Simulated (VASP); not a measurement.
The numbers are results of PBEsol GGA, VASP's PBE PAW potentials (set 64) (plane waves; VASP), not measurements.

VASP input:

File KPOINTS:
```
Automatic mesh
0
Gamma
13 13 4
0 0 0
```

File POSCAR:
```
C
1
    2.4612744795     0.0000000000     0.0000000000
   -1.2306372398     2.1315266287     0.0000000000
    0.0000000000     0.0000000000     7.0288137676
C
4
Direct
  0.0000000000   0.0000000000   0.2500000000
  0.0000000000   0.0000000000   0.7500000000
  0.3333330000   0.6666670000   0.2500000000
  0.6666670000   0.3333330000   0.7500000000
```

**INCAR**
```
# general
SYSTEM=C
PREC  =Accurate
ENCUT =520
LREAL =.FALSE.
LASPH =.TRUE.

# electronic loop
EDIFF =1E-6
NELM  =100
ALGO  =Normal

# smearing
ISMEAR=1
SIGMA =0.1

# functional
GGA   =PS

# ions
IBRION=2
NSW   =60
ISIF  =3
EDIFFG=-0.02

# output
LWAVE =.FALSE.
LCHARG=.FALSE.
```

POTCAR, in this order: C (PBE.64 set). Program: vasp_std.

What VASP printed:

### OSZICAR
```
       N       E                     dE             d eps       ncg     rms          rms(c)
DAV:   1     0.469446120303E+02    0.46945E+02   -0.82526E+03  1528   0.122E+03
DAV:   2    -0.368938220733E+02   -0.83838E+02   -0.77433E+02  2156   0.228E+02
DAV:   3    -0.409241493299E+02   -0.40303E+01   -0.39944E+01  1884   0.503E+01
DAV:   4    -0.409767118318E+02   -0.52563E-01   -0.52492E-01  1856   0.663E+00
DAV:   5    -0.409779430129E+02   -0.12312E-02   -0.12306E-02  1880   0.998E-01    0.905E+00
DAV:   6    -0.391596729132E+02    0.18183E+01   -0.17815E+00  1764   0.923E+00    0.525E+00
DAV:   7    -0.385765166903E+02    0.58316E+00   -0.19787E+00  1760   0.984E+00    0.131E+00
DAV:   8    -0.385820458319E+02   -0.55291E-02   -0.65284E-02  1712   0.177E+00    0.117E-01
DAV:   9    -0.385818758991E+02    0.16993E-03   -0.13281E-03  1924   0.303E-01    0.657E-02
DAV:  10    -0.385820787071E+02   -0.20281E-03   -0.30119E-04  1832   0.137E-01    0.370E-02
DAV:  11    -0.385820785129E+02    0.19423E-06   -0.46786E-06  1992   0.188E-02
   1 F= -.38582079E+02 E0= -.38582122E+02  d E =-.385821E+02
       N       E                     dE             d eps       ncg     rms          rms(c)
DAV:   1    -0.385824334860E+02   -0.35478E-03   -0.13079E-02  1608   0.990E-01    0.684E-02
DAV:   2    -0.385822260553E+02    0.20743E-03   -0.28467E-04  1884   0.131E-01    0.406E-02
DAV:   3    -0.385821282302E+02    0.97825E-04   -0.30119E-04  1856   0.121E-01    0.104E-02
DAV:   4    -0.385821279975E+02    0.23266E-06   -0.13101E-05  1764   0.270E-02    0.373E-03
DAV:   5    -0.385821276881E+02    0.30943E-06   -0.12328E-06  1308   0.911E-03
   2 F= -.38582128E+02 E0= -.38582172E+02  d E =-.491752E-04
       N       E                     dE             d eps       ncg     rms          rms(c)
DAV:   1    -0.385821807178E+02   -0.52720E-04   -0.15422E-03  1576   0.340E-01    0.237E-02
DAV:   2    -0.385821556708E+02    0.25047E-04   -0.34029E-05  1840   0.454E-02    0.140E-02
DAV:   3    -0.385821437435E+02    0.11927E-04   -0.35280E-05  1860   0.413E-02    0.356E-03
DAV:   4    -0.385821438075E+02   -0.64051E-07   -0.14785E-06  1376   0.921E-03
   3 F= -.38582144E+02 E0= -.38582188E+02  d E =-.652947E-04
       N       E                     dE             d eps       ncg     rms          rms(c)
DAV:   1    -0.385823929287E+02   -0.24919E-03   -0.53866E-03  1552   0.603E-01    0.497E-02
DAV:   2    -0.385822817377E+02    0.11119E-03   -0.14638E-04  1568   0.939E-02    0.264E-02
DAV:   3    -0.385822371668E+02    0.44571E-04   -0.14394E-04  1744   0.828E-02    0.697E-03
DAV:   4    -0.385822372512E+02   -0.84423E-07   -0.26996E-06  1528   0.133E-02
   4 F= -.38582237E+02 E0= -.38582281E+02  d E =-.934437E-04
```

OUTCAR:
```
------------------------ aborting loop because EDIFF is reached ----------------------------------------
  FORCE on cell =-STRESS in cart. coord.  units (eV):
  Direction    XX          YY          ZZ          XY          YZ          ZX
  --------------------------------------------------------------------------------------
  Total        0.0513325      0.0513325      0.0773255     -0.0000000     -0.0000000      0.0000000
  in kB        2.2281380      2.2281388      3.3563926     -0.0000000     -0.0000000      0.0000000
  external PRESSURE =       2.6042231 kB  Pullay stress =       0.0000000 kB
  volume of cell :       36.91
      direct lattice vectors                 reciprocal lattice vectors
     2.460260194  0.000000000  0.000000000     0.406461074  0.234670366 -0.000000000
    -1.230130097  2.130648231  0.000000000    -0.000000000  0.469340732 -0.000000000
    -0.000000000  0.000000000  7.041544892    -0.000000000 -0.000000000  0.142014290
 POSITION                                       TOTAL-FORCE (eV/Angst)
 -----------------------------------------------------------------------------------
      1.23013      2.13065      1.76039         0.000000      0.000000     -0.000000
      2.46026      0.00000      5.28116        -0.000000     -0.000000      0.000000
     -0.00000      1.42043      1.76039        -0.000000      0.000000     -0.000000
      1.23013      0.71022      5.28116         0.000000     -0.000000      0.000000
 -----------------------------------------------------------------------------------
    total drift:                                0.000000     -0.000000      0.000000
  FREE ENERGIE OF THE ION-ELECTRON SYSTEM (eV)
  ---------------------------------------------------
  free  energy   TOTEN  =       -38.5822372512 eV

  energy  without entropy=      -38.5823695519  energy(sigma->0) =      -38.58228135

 reached required accuracy - stopping structural energy minimisation
```
(Selected blocks of OUTCAR.)

### CONTCAR
```
C
   1.00000000000000
     2.4602601935296962    0.0000000000000238    0.0000000000000000
    -1.2301300968148068    2.1306482307834993    0.0000000000000000
    -0.0000000000000000    0.0000000000000000    7.0415448924759669
  C
     4
Direct
     1.0000000000000000    1.0000000000000000    0.2500000000000000
     1.0000000000000000    0.0000000000000000    0.7500000000000000
     0.3333330000000032    0.6666669999999968    0.2500000000000000
     0.6666669999999968    0.3333330000000032    0.7500000000000000
```

Without a dispersion term in the relaxation, distances and binding between the weakly bound layers, chains or molecules are unreliable, and so is what depends on them.

The structure comes from a measured C entry (P6_3/mmc) of the Crystallography Open Database, whose conditions weren't checked. This run relaxes it. Symmetry was kept, so distortions that lower it aren't found. The start is the result of an earlier pass.
